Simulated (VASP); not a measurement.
# Adsorption sites of N on Au(111), part 6 of 8

Where does N sit on Au(111), and how strongly does it bind?

VASP 6.6.1, plane waves and PAW; the level of theory is named at each step.

So far. Step 8 (Potential and states with the adsorbate, site ontop): The vacuum level lies 6.39 eV above the Fermi level at the upper face; the two faces differ by 1.12 eV, the step that the slab's dipole of 0.179 e·Å makes.

### Step 10. Going on with the relaxation

Level of this step: PBEsol; plane waves and PAW (Au, N) (VASP).

The relaxation goes on from its last finished geometry.

File INCAR:

```
SYSTEM = Au12N
PREC = Normal
ENCUT = 440
EDIFF = 1E-05
NELM = 120
ISMEAR = 1
SIGMA = 0.15
LREAL = Auto
ALGO = Fast
GGA = PS
NBANDS = 84
LASPH = .TRUE.
LORBIT = 11
LWAVE = .FALSE.
LCHARG = .FALSE.
KPAR = 4
IBRION = 2
NSW = 50
ISIF = 2
EDIFFG = -0.03
POTIM = 0.25
MAXMIX = 40
IDIPOL = 3
LDIPOL = .TRUE.
DIPOL = 0.5 0.5 0.517
```

File POSCAR:

```
Au12N
1.0
    5.7719334496      0.0000000000      0.0000000000
    2.8859667248      4.9986409963      0.0000000000
    0.0000000000      0.0000000000     19.7127639270
Au N
12 1
Selective dynamics
Direct
    0.1666666700      0.1666666700      0.3804641500  F F F
    0.6666666700      0.1666666700      0.3804641500  F F F
    0.1666666700      0.6666666700      0.3804641500  F F F
    0.6666666700      0.6666666700      0.3804641500  F F F
    0.8335530775      0.3333489101      0.5018231112  T T T
    0.3330980024      0.3333489101      0.5018231112  T T T
    0.8344182264      0.8311635372      0.5015144167  T T T
    0.3323789907      0.8352420086      0.4986924925  T T T
    0.0078736359      0.9592084263      0.6234846795  T T T
    0.5329179378      0.9592084263      0.6234846795  T T T
    0.0110729818      0.4778540364      0.6296785193  T T T
    0.5113604521      0.4772790958      0.6164324648  T T T
    0.1925487744      0.1149024511      0.6769625147  T T T
```

File KPOINTS:

```
Automatic mesh
0
Gamma
6 6 1
0 0 0
```

The projector-augmented-wave data sets are Au and N (PBE family, release 64).

Started as:

```sh
$ mpirun -np 4 vasp_std
```

The program printed:

```text
[... set-up lines as in an earlier step ...]
 entering main loop
       N       E                     dE             d eps       ncg     rms          rms(c)
DAV:   1     0.881328119113E+03    0.88133E+03   -0.56197E+04  2184   0.122E+03
DAV:   2     0.258802738492E+01   -0.87874E+03   -0.81722E+03  2540   0.274E+02
DAV:   3    -0.546168235881E+02   -0.57205E+02   -0.55056E+02  2500   0.650E+01
DAV:   4    -0.562877922107E+02   -0.16710E+01   -0.16598E+01  2520   0.116E+01
DAV:   5    -0.563393945283E+02   -0.51602E-01   -0.51545E-01  2644   0.200E+00    0.331E+01
RMM:   6    -0.525452609308E+02    0.37941E+01   -0.18806E+01  2194   0.144E+01    0.242E+01
RMM:   7    -0.572658100572E+02   -0.47205E+01   -0.13865E+01  2185   0.927E+00    0.252E+01
RMM:   8    -0.514883139014E+02    0.57775E+01   -0.66401E+00  2191   0.723E+00    0.102E+01
RMM:   9    -0.498128703953E+02    0.16754E+01   -0.20252E+00  2191   0.417E+00    0.239E+00
RMM:  10    -0.497989465872E+02    0.13924E-01   -0.46962E-01  2201   0.202E+00    0.205E+00
RMM:  11    -0.497612961957E+02    0.37650E-01   -0.54725E-02  2198   0.700E-01    0.546E-01
RMM:  12    -0.497553155835E+02    0.59806E-02   -0.17707E-02  2199   0.416E-01    0.287E-01
RMM:  13    -0.497556137542E+02   -0.29817E-03   -0.57797E-03  2250   0.211E-01    0.120E-01
RMM:  14    -0.497562033558E+02   -0.58960E-03   -0.13160E-03  2380   0.935E-02    0.564E-02
RMM:  15    -0.497566997534E+02   -0.49640E-03   -0.26271E-04  2262   0.462E-02    0.216E-02
RMM:  16    -0.497568422144E+02   -0.14246E-03   -0.90112E-05  1817   0.229E-02    0.135E-02
RMM:  17    -0.497570182427E+02   -0.17603E-03   -0.48421E-05  1540   0.152E-02    0.929E-03
RMM:  18    -0.497570885797E+02   -0.70337E-04   -0.25822E-05  1413   0.104E-02    0.536E-03
RMM:  19    -0.497571065194E+02   -0.17940E-04   -0.76056E-06  1309   0.624E-03    0.315E-03
RMM:  20    -0.497571260043E+02   -0.19485E-04   -0.12600E-05  1301   0.651E-03    0.245E-03
RMM:  21    -0.497571280909E+02   -0.20866E-05   -0.18327E-06   833   0.339E-03
   1 F= -.49757128E+02 E0= -.49758536E+02  d E =-.497571E+02
 curvature:   0.00 expect dE= 0.000E+00 dE for cont linesearch  0.000E+00
 trial: gam= 0.00000 g(F)=  0.115E-01 g(S)=  0.000E+00 ort = 0.000E+00 (trialstep = 0.100E+01)
 search vector abs. value=  0.115E-01
 bond charge predicted
       N       E                     dE             d eps       ncg     rms          rms(c)
DAV:   1    -0.497644982397E+02   -0.73722E-02   -0.15372E+00  2308   0.387E+00    0.277E-01
RMM:   2    -0.497662331361E+02   -0.17349E-02   -0.19367E-02  2193   0.525E-01    0.216E-01
RMM:   3    -0.497663090629E+02   -0.75927E-04   -0.27619E-03  2217   0.205E-01    0.102E-01
RMM:   4    -0.497663332736E+02   -0.24211E-04   -0.67727E-04  2230   0.962E-02    0.506E-02
RMM:   5    -0.497663686425E+02   -0.35369E-04   -0.17602E-04  2193   0.487E-02    0.272E-02
RMM:   6    -0.497663941055E+02   -0.25463E-04   -0.54085E-05  1680   0.242E-02    0.138E-02
RMM:   7    -0.497664146896E+02   -0.20584E-04   -0.17155E-05  1342   0.124E-02    0.529E-03
RMM:   8    -0.497664238707E+02   -0.91811E-05   -0.74271E-06  1308   0.709E-03
   2 F= -.49766424E+02 E0= -.49767792E+02  d E =-.929578E-02
[... from here on, the cycles between the ionic steps are left out ...]
   3 F= -.49772471E+02 E0= -.49773766E+02  d E =-.153432E-01
   4 F= -.49778804E+02 E0= -.49780059E+02  d E =-.633222E-02
   5 F= -.49785440E+02 E0= -.49786605E+02  d E =-.129691E-01
   6 F= -.49791571E+02 E0= -.49792697E+02  d E =-.613028E-02
   7 F= -.49797605E+02 E0= -.49798678E+02  d E =-.121651E-01
   8 F= -.49798057E+02 E0= -.49799038E+02  d E =-.126164E-01
   9 F= -.49799873E+02 E0= -.49800898E+02  d E =-.144325E-01
  10 F= -.49806671E+02 E0= -.49807732E+02  d E =-.679818E-02
  11 F= -.49811673E+02 E0= -.49812851E+02  d E =-.118002E-01
  12 F= -.49814763E+02 E0= -.49815913E+02  d E =-.308952E-02
  13 F= -.49815348E+02 E0= -.49816475E+02  d E =-.367521E-02
  14 F= -.49817210E+02 E0= -.49818293E+02  d E =-.186182E-02
  15 F= -.49817213E+02 E0= -.49818298E+02  d E =-.186502E-02
  16 F= -.49817790E+02 E0= -.49818910E+02  d E =-.576224E-03
  17 F= -.49817909E+02 E0= -.49819046E+02  d E =-.695783E-03
  18 F= -.49817902E+02 E0= -.49819034E+02  d E =-.688304E-03
  19 F= -.49817914E+02 E0= -.49819050E+02  d E =-.700547E-03
  20 F= -.49818273E+02 E0= -.49819416E+02  d E =-.359512E-03
  21 F= -.49818310E+02 E0= -.49819455E+02  d E =-.395748E-03
  22 F= -.49818369E+02 E0= -.49819517E+02  d E =-.455028E-03
  23 F= -.49818348E+02 E0= -.49819495E+02  d E =-.434245E-03
  24 F= -.49818365E+02 E0= -.49819513E+02  d E =-.450890E-03
 curvature:  -0.14 expect dE=-0.197E-04 dE for cont linesearch -0.113E-08
 trial: gam= 0.77040 g(F)=  0.140E-03 g(S)=  0.000E+00 ort = 0.150E-05 (trialstep = 0.275E+01)
 search vector abs. value=  0.308E-03
 bond charge predicted
       N       E                     dE             d eps       ncg     rms          rms(c)
DAV:   1    -0.498184280378E+02   -0.67401E-04   -0.34838E-01  2200   0.170E+00    0.464E-02
RMM:   2    -0.498186153681E+02   -0.18733E-03   -0.26116E-03  2189   0.226E-01    0.211E-02
RMM:   3    -0.498186515581E+02   -0.36190E-04   -0.44267E-04  2226   0.882E-02    0.205E-02
RMM:   4    -0.498187172281E+02   -0.65670E-04   -0.85891E-05  2108   0.371E-02    0.237E-02
RMM:   5    -0.498187207333E+02   -0.35052E-05   -0.23045E-05  1354   0.187E-02
  25 F= -.49818721E+02 E0= -.49819846E+02  d E =-.355926E-03
 trial-energy change:   -0.000356  1 .order   -0.000291   -0.000388   -0.000194
 step:   3.5243(harm=  5.5189)  dis= 0.00779  next Energy=   -49.818749 (dE=-0.385E-03)
 reached required accuracy - stopping structural energy minimisation
```

Wall time 26 min (4 MPI ranks of Intel Xeon Platinum 8259CL at 2.50GHz (Skylake/Cascade Lake), shared host); peak memory 2.2 GiB.

Parts of OUTCAR (step 10):

```text
   k-points           NKPTS =     13   k-points in BZ     NKDIM =     13   number of bands    NBANDS=     84

   NELECT =     137.0000    total number of electrons

 dipolmoment           0.000000      0.000000      0.080426 electrons x Angstroem

 E-fermi :  -0.0617

 k-point     1 :       0.0000    0.0000    0.0000
  band No.  band energies     occupation
    ...
     63      -1.6356      2.00000
     64      -1.5284      2.00000
     65      -1.1368      2.00000
     66      -0.7104      2.00000
     67      -0.6951      2.00000
     68       0.2108     -0.02762
     69       0.2438     -0.01418
     70       0.3562     -0.00059
     71       0.7029     -0.00000
     72       1.0856     -0.00000
    ...

  Total       -8.0417842     -8.3594283      0.0412438      0.0000000      0.4210907      0.0000000
  in kB      -22.6538600    -23.5486697      0.1161847      0.0000000      1.1862204      0.0000000
  external PRESSURE =     -15.3621150 kB  Pullay stress =       0.0000000 kB

 POSITION                                       TOTAL-FORCE (eV/Angst)
 -----------------------------------------------------------------------------------
      1.44298      0.83311      7.50000         0.000000     -0.017589     -0.005863
      4.32895      0.83311      7.50000        -0.000000     -0.077741     -0.010311
      2.88597      3.33243      7.50000        -0.066431      0.004419      0.015715
      5.77193      3.33243      7.50000         0.066431      0.004419      0.015715
      5.77940      1.59217      9.86797         0.016017      0.014397     -0.008636
      2.87850      1.59217      9.86797        -0.016017      0.014397     -0.008636
      7.21492      4.09392      9.95956         0.000000     -0.001043     -0.006855
      4.32895      4.10782      9.87449         0.000000     -0.008579      0.005222
      2.82196      4.84857     12.33221         0.016928      0.018635      0.000172
      5.83594      4.84857     12.33221        -0.016928      0.018635      0.000172
      1.44298      2.46108     12.32738         0.000000      0.011980      0.000586
      4.32895      2.38581     12.13004         0.000000      0.027915      0.010817
      1.44298      0.72243     13.35266         0.000000     -0.009845     -0.008098
 -----------------------------------------------------------------------------------
    total drift:                               -0.000023     -0.031937      0.046102

  FREE ENERGIE OF THE ION-ELECTRON SYSTEM (eV)
  ---------------------------------------------------
  free  energy   TOTEN  =       -49.8187207333 eV

  energy  without entropy=      -49.8220960912  energy(sigma->0) =      -49.81984585

 vacuum level on the upper side and lower side of the slab         5.706         5.211

[... 5 parts as in an earlier step ...]

[... 12 further parts left out ...]
```

The run keeps the 2 symmetry operations of its start, so it cannot find a distortion of lower symmetry.

Step by step (22 of 25):

| step | energy less that of the first step (eV) | largest force (eV/Å) |
| --- | --- | --- |
| 1 | 0.0000 | 0.3958 |
| 2 | -0.0093 | 0.2569 |
| 3 | -0.0153 | 0.2550 |
| 4 | -0.0217 | 0.1720 |
| 6 | -0.0344 | 0.2384 |
| 7 | -0.0405 | 0.1864 |
| 8 | -0.0409 | 0.3796 |
| 9 | -0.0427 | 0.2811 |
| 10 | -0.0495 | 0.2190 |
| 11 | -0.0545 | 0.1696 |
| 12 | -0.0576 | 0.1069 |
| 14 | -0.0601 | 0.0571 |
| 15 | -0.0601 | 0.0587 |
| 16 | -0.0607 | 0.0349 |
| 17 | -0.0608 | 0.0428 |
| 18 | -0.0608 | 0.0356 |
| 19 | -0.0608 | 0.0406 |
| 20 | -0.0611 | 0.0501 |
| 22 | -0.0612 | 0.0478 |
| 23 | -0.0612 | 0.0649 |
| 24 | -0.0612 | 0.0536 |
| 25 | -0.0616 | 0.0299 |

The atoms that moved most (Å):

| atom | dx | dy | dz | length |
| --- | --- | --- | --- | --- |
| N13 | 0.000 | 0.148 | 0.008 | 0.148 |
| Au11 | 0.000 | 0.072 | -0.085 | 0.112 |
| Au7 | 0.000 | -0.061 | 0.073 | 0.095 |
| Au8 | 0.000 | -0.067 | 0.044 | 0.080 |
| Au6 | -0.006 | -0.074 | -0.024 | 0.078 |
| Au5 | 0.006 | -0.074 | -0.024 | 0.078 |
| Au10 | -0.008 | 0.054 | 0.042 | 0.069 |
| Au9 | 0.008 | 0.054 | 0.042 | 0.069 |

Final coordinates:

```
Au N
1.0
     5.77193    0.00000    0.00000
     2.88597    4.99864    0.00000
     0.00000    0.00000   19.71276
Au N
12 1
Cartesian
  1.4430 0.8331 7.5000
  4.3290 0.8331 7.5000
  2.8860 3.3324 7.5000
  5.7719 3.3324 7.5000
  5.7794 1.5922 9.8680
  2.8785 1.5922 9.8680
  7.2149 4.0939 9.9596
  4.3290 4.1078 9.8745
  2.8220 4.8486 12.3322
  5.8359 4.8486 12.3322
  1.4430 2.4611 12.3274
  4.3290 2.3858 12.1300
  1.4430 0.7224 13.3527
```

Numbers from this step:

- electronic cycles: 164
- free energy (TOTEN): -49.82 eV
- energy at zero smearing: -49.82 eV
- Fermi energy: -0.0617 eV
- dipole moment: 0, 0, 0.08043 e·Å

The run ended after 25 ionic steps, 0.062 eV below its first step, once the forces on the free atoms met EDIFFG = -0.03.

### Step 11. Potential and states with the adsorbate, site bridge

File INCAR:

```
SYSTEM = Au12N
PREC = Normal
ENCUT = 440
EDIFF = 1E-06
NELM = 120
ISMEAR = 1
SIGMA = 0.15
LREAL = Auto
ALGO = Fast
GGA = PS
NBANDS = 84
LASPH = .TRUE.
LORBIT = 11
LWAVE = .FALSE.
LCHARG = .FALSE.
KPAR = 4
IDIPOL = 3
LDIPOL = .TRUE.
DIPOL = 0.5 0.5 0.515
LVHAR = .TRUE.
LVACPOTAV = .TRUE.
NEDOS = 1500
```

File POSCAR:

```
Au12N
1.0
    5.7719334496      0.0000000000      0.0000000000
    2.8859667248      4.9986409963      0.0000000000
    0.0000000000      0.0000000000     19.7127639270
Au N
12 1
Selective dynamics
Direct
    0.1666666700      0.1666666700      0.3804641500  F F F
    0.6666666700      0.1666666700      0.3804641500  F F F
    0.1666666700      0.6666666700      0.3804641500  F F F
    0.6666666700      0.6666666700      0.3804641500  F F F
    0.8420325941      0.3185209427      0.5005876516  T T T
    0.3394464531      0.3185209427      0.5005876516  T T T
    0.8404962962      0.8190073975      0.5052341513  T T T
    0.3391064269      0.8217871362      0.5009185393  T T T
    0.0039210886      0.9699783232      0.6255952585  T T T
    0.5261005883      0.9699783232      0.6255952585  T T T
    0.0038254977      0.4923490045      0.6253502082  T T T
    0.5113539388      0.4772921223      0.6153393498  T T T
    0.1777370129      0.1445259741      0.6773609383  T T T
```

KPOINTS is that of step 10.

Started as:

```sh
$ mpirun -np 4 vasp_std
```

The program printed:

```text
[... set-up lines as in an earlier step ...]
 entering main loop
       N       E                     dE             d eps       ncg     rms          rms(c)
DAV:   1     0.880711019344E+03    0.88071E+03   -0.56199E+04  2184   0.122E+03
DAV:   2     0.214006636009E+01   -0.87857E+03   -0.82081E+03  2552   0.274E+02
DAV:   3    -0.547361493507E+02   -0.56876E+02   -0.54631E+02  2528   0.645E+01
DAV:   4    -0.563589802867E+02   -0.16228E+01   -0.16122E+01  2464   0.114E+01
[...]
RMM:  20    -0.498187226134E+02   -0.87428E-05   -0.57389E-06  1956   0.496E-03    0.253E-03
RMM:  21    -0.498187241628E+02   -0.15494E-05   -0.20710E-06  1706   0.298E-03    0.136E-03
RMM:  22    -0.498187242204E+02   -0.57582E-07   -0.48382E-07  1370   0.154E-03
 [... a notice as in an earlier step ...]

   1 F= -.49818724E+02 E0= -.49819851E+02  d E =0.338115E-02
```

It took 3.5 min on 4 MPI ranks; peak memory 2 GiB.

From OUTCAR (step 11):

```text
  Total       -8.0455031     -8.3619527      0.0390264      0.0000000      0.4208837      0.0000000
  in kB      -22.6643364    -23.5557810      0.1099380      0.0000000      1.1856373      0.0000000
  external PRESSURE =     -15.3700598 kB  Pullay stress =       0.0000000 kB

 POSITION                                       TOTAL-FORCE (eV/Angst)
 -----------------------------------------------------------------------------------
      1.44298      0.83311      7.50000         0.000000     -0.019800     -0.005884
      4.32895      0.83311      7.50000         0.000000     -0.079893     -0.010358
      2.88597      3.33243      7.50000        -0.066427      0.002191      0.015696
      5.77193      3.33243      7.50000         0.066427      0.002191      0.015696
      5.77940      1.59217      9.86797         0.016326      0.012137     -0.008780
      2.87850      1.59217      9.86797        -0.016326      0.012137     -0.008780
      7.21492      4.09392      9.95956         0.000000     -0.004431     -0.004252
      4.32895      4.10782      9.87449         0.000000     -0.007321      0.002558
      2.82196      4.84857     12.33221         0.013362      0.020125     -0.000745
      5.83594      4.84857     12.33221        -0.013362      0.020125     -0.000745
      1.44298      2.46108     12.32738         0.000000      0.013706      0.001262
      4.32895      2.38581     12.13004         0.000000      0.040388      0.011907
      1.44298      0.72243     13.35266         0.000000     -0.011556     -0.007575
 -----------------------------------------------------------------------------------
    total drift:                               -0.000022     -0.003749      0.045104

  FREE ENERGIE OF THE ION-ELECTRON SYSTEM (eV)
  ---------------------------------------------------
  free  energy   TOTEN  =       -49.8187242204 eV

  energy  without entropy=      -49.8221053723  energy(sigma->0) =      -49.81985127

[... 2 parts as in an earlier step ...]

[... 1 further part left out ...]
[key lines of the parts left out:]
E-fermi :  -0.0610
```

Zero at the Fermi level. Planar average of the electrostatic potential against height:

height (Å), planar average of the electrostatic potential (eV) and a bar from the least value:
```
      0.0        5.8 ##############################
      0.5        5.3 #############################
      1.0        5.3 #############################
      1.5        5.3 #############################
      2.0        5.3 #############################
      2.5        5.3 #############################
      3.0        5.3 #############################
      3.5        5.3 #############################
      4.0        5.3 #############################
      4.5        5.3 #############################
      5.0        5.2 #############################
      5.5        5.1 #############################
      6.0        4.3 ############################
      6.5        1.1 ########################
      7.0      -11.5 #########
      7.5      -19.1 
      8.0      -11.7 #########
      8.5        0.0 #######################
      9.0       -1.9 #####################
      9.5      -14.6 #####
     10.0      -18.9 
     10.5       -9.0 ############
     11.0        0.7 ########################
     11.5       -4.3 ##################
     12.0      -16.7 ###
     12.5      -17.8 ##
     13.0       -7.3 ##############
     13.5        0.9 ########################
     14.0        4.6 #############################
     14.5        5.6 ##############################
     15.0        5.7 ##############################
     15.5        5.8 ##############################
     16.0        5.8 ##############################
     16.5        5.8 ##############################
     17.0        5.8 ##############################
     17.5        5.8 ##############################
     18.0        5.8 ##############################
     18.5        5.8 ##############################
     19.0        5.8 ##############################
     19.5        5.8 ##############################
```

The adsorbate has slid 0.72 Å off the bridge site, so these numbers belong to another place.

The map of layer states is cut here 0.5 eV above the Fermi level, so it leaves out the states above that.

At the end the adsorbate's closest contact with the slab is N-Au at 2.02 Å, 1.74 Å to the side of the slab's atom, and its lowest atom lies 1.02 Å above the highest atom of the slab.

The vacuum level lies 5.79 eV above the Fermi level at the upper face; the two faces differ by 0.50 eV, the step that the slab's dipole of 0.080 e·Å makes.

VASP counts the dipole in electrons times Å, so a positive number points the physical dipole along −c.

The program found no field-free point at its default tolerance, but its printed level agrees with the flat part of the planar average.

On this mesh the fine structure of the density of states is sampling noise, and high empty states may be cut by the number of bands.

(Continued in part 7 of 8.)

[Lines on the potential files, build, host, timing and source positions are cut from VASP's logs without a mark.]

[Logs are printed without paths, hosts, clocks, repeated set-up lines and the standing remarks that a program may print on its own settings, such as how far it seeks lower states.]

[Hosts, paths, dates, database ids (printed as entryN), source tags and the programs' standing remarks are cut or masked in the printed files.]

[Runs that stopped without an error message from VASP are left out.]

[In band tables of VASP the shares of atoms and orbitals are scaled to a sum of 1 inside the atoms' spheres.]
